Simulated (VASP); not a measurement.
Consider the following.

```xyz
2
Lattice="0.0000 3.2436 3.2436 3.2436 0.0000 3.2436 3.2436 3.2436 0.0000" Properties=species:S:1:pos:R:3 pbc="T T T"
Hg     0.0000     0.0000     0.0000
Se     1.6218     1.6218     1.6218
```

Level of theory: vdW-DF2, VASP's PBE PAW potentials (set 64) (plane waves; VASP 6.6.1). Numerical set-up: 520 eV cut-off, Gaussian smearing of 0.050 eV, potentials Hg Se.

### Question
Give the energies of bands 2 to 11 at the high-symmetry points, in eV from the Fermi level.

### Answer

| band | Γ | X | U | L | W |
|---|---|---|---|---|---|
| 2 | -6.20 | -6.03 | -6.03 | -6.09 | -6.00 |
| 3 | -6.20 | -5.90 | -5.95 | -6.09 | -5.97 |
| 4 | -6.20 | -5.90 | -5.84 | -5.73 | -5.79 |
| 5 | -5.76 | -5.70 | -5.73 | -5.73 | -5.78 |
| 6 | -5.76 | -5.57 | -5.47 | -5.58 | -5.44 |
| 7 | -1.39 | -4.21 | -4.25 | -4.33 | -4.27 |
| 8 | 0.00 | -1.57 | -2.04 | -0.65 | -1.84 |
| 9 | 0.00 | -1.57 | -1.28 | -0.65 | -1.75 |
| 10 | 0.00 | 2.39 | 2.52 | 0.90 | 2.91 |
| 11 | 5.62 | 3.18 | 4.32 | 6.20 | 5.01 |

It has no gap at this level: it comes out as a metal or semimetal.

The compound is HgSe in the zinc blende structure. It was relaxed first, which changed the volume by +21 %.
